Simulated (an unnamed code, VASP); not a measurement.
# Al2SeS (Al2SSe, 1 layer) in two plane-wave programs, part 2 of 2

Wanted: the spread between two codes on one cell, functional and k mesh. Of the first pair: The structure shown is the start of the unnamed-code relaxation below; VASP solves that cell, so the two are compared at the walk's first step.

VASP 6.6.1 and the unnamed code.

So far: Starting point; the unnamed code: relaxation, PBE; VASP: single point, PBE, start cell, pair 1.

**3. VASP: single point, PBE, start cell, pair 1 (continued)**

Level of this step: PBE; plane waves and PAW (Se, Al, S) (VASP).

Numbers of over 12 decimals in the logs are rounded to 6 here.

Parts of OUTCAR (step 3):

```text
ion  position               nearest neighbor table
   1  0.333  0.667  0.396-   2 2.44   2 2.44   2 2.44
   2  0.000  0.000  0.452-   3 2.42   1 2.44   1 2.44   1 2.44
   3  0.000  0.000  0.565-   4 2.29   4 2.29   4 2.29   2 2.42
   4  0.333  0.667  0.604-   3 2.29   3 2.29   3 2.29

  LATTYP: Found a hexagonal cell.
 ALAT       =     3.6894000000
 C/A-ratio  =     5.8141906543

 Subroutine GETGRP returns: Found  6 space group operations
 (whereof  6 operations were pure point group operations)

The static configuration has the point symmetry C_3v.

 Found     19 irreducible k-points:

   k-points           NKPTS =     19   k-points in BZ     NKDIM =     19   number of bands    NBANDS=     15

   dimension x,y,z NGX =    24 NGY =   24 NGZ =  140
   dimension x,y,z NGXF=    48 NGYF=   48 NGZF=  280

   ENCUT  =  400.0 eV  29.40 Ry    5.42 a.u.   6.02  6.02 34.98*2*pi/ulx,y,z

   NELECT =      18.0000    total number of electrons

 k-points in reciprocal lattice and weights: Automatic mesh
   0.00000000  0.00000000  0.00000000       0.007
   0.08333333  0.00000000  0.00000000       0.042
   0.16666667  0.00000000  0.00000000       0.042
   0.25000000  0.00000000  0.00000000       0.042
   0.33333333  0.00000000  0.00000000       0.042
   0.41666667  0.00000000  0.00000000       0.042
   0.50000000  0.00000000  0.00000000       0.021
   0.08333333  0.08333333  0.00000000       0.042
   0.16666667  0.08333333  0.00000000       0.083
[...]
0.33333333  0.25000000  0.00000000       0.083
   0.33333333  0.33333333  0.00000000       0.014

 dipolmoment           0.000000      0.000000     -0.033096 electrons x Angstroem

 average (electrostatic) potential at core
       1 -59.6166       2 -81.8352       3 -82.5056       4 -93.7605

 E-fermi :  -1.4703

 k-point     1 :       0.0000    0.0000    0.0000
  band No.  band energies     occupation
    ...
      5      -4.8259      2.00000
      6      -4.8259      2.00000
      7      -2.7800      2.00000
      8      -2.7800      2.00000
      9      -2.5376      2.00000
     10       0.2637      0.00000
     11       1.5309      0.00000
     12       2.1844      0.00000
     13       2.1844      0.00000
     14       2.6878      0.00000
    ...

 k-point     2 :       0.0833    0.0000    0.0000
  band No.  band energies     occupation
    ...
      5      -5.1981      2.00000
      6      -4.9039      2.00000
      7      -3.3134      2.00000
      8      -2.8864      2.00000
      9      -2.4205      2.00000
     10       0.6135      0.00000
     11       1.8089      0.00000
     12       2.0584      0.00000
     13       2.3622      0.00000
     14       2.7860      0.00000
    ...

 k-point     3 :       0.1667    0.0000    0.0000
  band No.  band energies     occupation
    ...
      5      -5.2849      2.00000
      6      -5.1017      2.00000
      7      -4.2721      2.00000
      8      -3.1498      2.00000
      9      -2.3333      2.00000
     10       0.8377      0.00000
     11       1.6192      0.00000
     12       2.6348      0.00000
     13       2.7657      0.00000
     14       2.9509      0.00000
    ...

  Total        1.4672168      1.4672167      4.5416050     -0.0000000      0.0000000      0.0000000
  in kB        9.2964635      9.2964628     28.7761591     -0.0000000      0.0000000      0.0000000
  external PRESSURE =      15.7896951 kB  Pullay stress =       0.0000000 kB

  energy-cutoff  :      400.00
  volume of cell :      252.86
      direct lattice vectors                 reciprocal lattice vectors
     3.689400000  0.000000000  0.000000000     0.271046783  0.156488939  0.000000000
    -1.844700000  3.195114000  0.000000000     0.000000000  0.312977878  0.000000000
     0.000000000  0.000000000 21.450875000     0.000000000  0.000000000  0.046618145

 POSITION                                       TOTAL-FORCE (eV/Angst)
 -----------------------------------------------------------------------------------
     -0.00000      2.13008      8.50000        -0.000000     -0.000000     -0.166768
      0.00000      0.00000      9.69012        -0.000000     -0.000000     -1.184147
      0.00000      0.00000     12.11012        -0.000000      0.000000      0.049650
     -0.00000      2.13008     12.95087         0.000000      0.000000      1.301265
 -----------------------------------------------------------------------------------
    total drift:                                0.000000      0.000001     -0.000015

  FREE ENERGIE OF THE ION-ELECTRON SYSTEM (eV)
  ---------------------------------------------------
  free  energy   TOTEN  =       -18.0423701099 eV

  energy  without entropy=      -18.0423700894  energy(sigma->0) =      -18.04237010

 vacuum level on the upper side and lower side of the slab         3.115         3.622

 total charge
# of ion       s       p       d       tot
------------------------------------------
    1        1.458   2.434   0.030   3.922
    2        0.424   0.377   0.000   0.802
    3        0.412   0.382   0.000   0.795
    4        1.322   2.486   0.000   3.808
--------------------------------------------------
tot          3.617   5.679   0.030   9.326

[... 3 further parts left out ...]
```

**4. Side by side**

Known differences besides the potentials themselves: the data sets hold 28 valence electrons in the unnamed code (on its default PAW (the set named soft_2) files) and 18 in VASP; the cutoff is 420 eV in the unnamed code and 400 eV in VASP. Total energies have different zeros and are not compared.

Forces (eV/Å; atoms numbered as in POSCAR):

```csv
atom,"unnamed code x, y, z","VASP x, y, z"
Se1,"0.000, 0.000, -0.159","0.000, 0.000, -0.167"
Al2,"0.000, 0.000, -1.188","0.000, 0.000, -1.184"
Al3,"0.000, 0.000, 0.044","0.000, 0.000, 0.050"
S4,"0.000, 0.000, 1.304","0.000, 0.000, 1.301"
```

The forces differ by 3.1 meV/Å r.m.s., which is 0.6 % of the r.m.s. force of 0.510 eV/Å (both taken over all components). Where the cell holds vacuum, a pressure given here is an average over it and none of the material.

**5. The unnamed code: relaxation, PBE**

This run makes the geometry at which the two programs are then compared.

The structure compared here is the end of the unnamed-code relaxation.

This is the run of step 2 again, met here at its other cell.

**6. VASP: single point, PBE, cell relaxed in part, pair 2**

The same cell, functional, mesh and smearing now go to VASP, with its own data sets.

INCAR

```
SYSTEM = Al2SeS
PREC = Accurate
ENCUT = 500
EDIFF = 1E-06
NELM = 120
ISMEAR = -1
SIGMA = 0.05
LREAL = .FALSE.
ALGO = Normal
GGA = PE
NBANDS = 15
LORBIT = 11
LWAVE = .FALSE.
LCHARG = .FALSE.
ISIF = 2
LDIPOL = .TRUE.
IDIPOL = 3
DIPOL = 0.5 0.5 0.504
LVHAR = .TRUE.
LASPH = .TRUE.
GGA_COMPAT = .FALSE.
EFERMI = MIDGAP
NELMDL = -8
```

POSCAR

```
Al2SeS
1.0
    3.6776837488      0.0000000000      0.0000000000
   -1.8388418744      3.1849675536      0.0000000000
    0.0000000000      0.0000000000     21.4508750197
Se Al S
1 2 1
Direct
    0.3333333333      0.6666666667      0.3895037710
    1.0000000000      0.0000000000      0.4458661514
    1.0000000000      0.0000000000      0.5666571906
    0.3333333333      0.6666666667      0.6142592529
```

KPOINTS

```
Automatic mesh
0
Gamma
12 12 1
0 0 0
```

Potentials, in the order of the species: Se, Al and S (PBE family, release 64).

Started as:

```bash
$ mpirun -np 1 vasp_std
```

Output:

```text
[... set-up lines as in an earlier step ...]
 entering main loop
       N       E                     dE             d eps       ncg     rms          rms(c)
DAV:   1     0.106448151998E+03    0.10645E+03   -0.56793E+03   570   0.830E+02
DAV:   2    -0.478395280414E+01   -0.11123E+03   -0.10381E+03   864   0.147E+02
DAV:   3    -0.182684203700E+02   -0.13484E+02   -0.13346E+02   759   0.590E+01
DAV:   4    -0.186820276776E+02   -0.41361E+00   -0.41316E+00   823   0.126E+01
[...]
DAV:  25    -0.182654704857E+02   -0.30472E-05   -0.10678E-07   579   0.917E-04    0.292E-04
DAV:  26    -0.182654718030E+02   -0.13173E-05   -0.38502E-08   607   0.518E-04    0.318E-04
DAV:  27    -0.182654722606E+02   -0.45762E-06   -0.14531E-08   544   0.347E-04
   1 F= -.18265472E+02 E0= -.18265472E+02  d E =-.451471E-09
```

From OUTCAR (step 6):

```text
  Total       -0.0184277     -0.0184277      0.0028061     -0.0000000      0.0000000      0.0000000
  in kB       -0.1175051     -0.1175051      0.0178933     -0.0000000      0.0000000      0.0000000
  external PRESSURE =      -0.0723723 kB  Pullay stress =       0.0000000 kB

 POSITION                                       TOTAL-FORCE (eV/Angst)
 -----------------------------------------------------------------------------------
     -0.00000      2.12331      8.35520         0.000000     -0.000000     -0.012683
      0.00000      0.00000      9.56422         0.000000      0.000000      0.009075
      0.00000      0.00000     12.15529         0.000000      0.000000      0.013883
     -0.00000      2.12331     13.17640        -0.000000      0.000000     -0.010275
 -----------------------------------------------------------------------------------
    total drift:                                0.000000     -0.000000     -0.000008

  FREE ENERGIE OF THE ION-ELECTRON SYSTEM (eV)
  ---------------------------------------------------
  free  energy   TOTEN  =       -18.2654722606 eV

  energy  without entropy=      -18.2654722602  energy(sigma->0) =      -18.26547226

[... 1 part as in an earlier step ...]

[... 2 further parts left out ...]
[key lines of the parts left out:]
E-fermi :  -1.5038
```

**7. Side by side**

What differs besides the data sets and the points named for the pairs above, as far as they apply: the data sets hold 28 valence electrons in the unnamed code (on its default PAW (the set named soft_2) files) and 18 in VASP; the cutoff is 420 eV in the unnamed code and 500 eV in VASP; the unnamed code's pressure holds a Pulay correction, VASP's none. Total energies have different zeros and are not compared.

The two programs side by side:

```csv
quantity,unnamed code,VASP,difference
pressure (GPa),0.01,-0.01,+0.02
gap on the k mesh (eV),2.037,2.044,-0.007
```

The largest component of a force difference here is 9 meV/Å. A gap on the mesh is an upper bound, since the band edges may lie between its points. Where the cell holds vacuum, a pressure given here is an average over it and none of the material.

**8. Summary of results**

- r.m.s. force difference (single point, PBE, start cell, pair 1): 0.61 % of the r.m.s. force
- difference in gap on the k mesh (single point, PBE, cell relaxed in part, pair 2): -0.0072 eV

The r.m.s. force difference is 0.61 % of the r.m.s. force (single point, PBE, start cell, pair 1), within the 3 % picked in this series as the mark of a large difference. The data sets hold unlike numbers of valence electrons (28 in the unnamed code and 18 in VASP), so part of the differences may come from the potentials. Such differences can come from data sets, numerical settings and the points named under the comparisons, not from the functional's error against experiment.

[Lines on the potential files, build, host, timing and source positions are cut from VASP's logs without a mark.]

[Logs are printed without paths, hosts, clocks, repeated set-up lines and the standing remarks that a program may print on its own settings, such as how far it seeks lower states.]

[Hosts, paths, dates, database ids (printed as entryN), source tags and the programs' standing remarks are cut or masked in the printed files.]

[VASP runs that did not converge can be left out without a line of their own.]
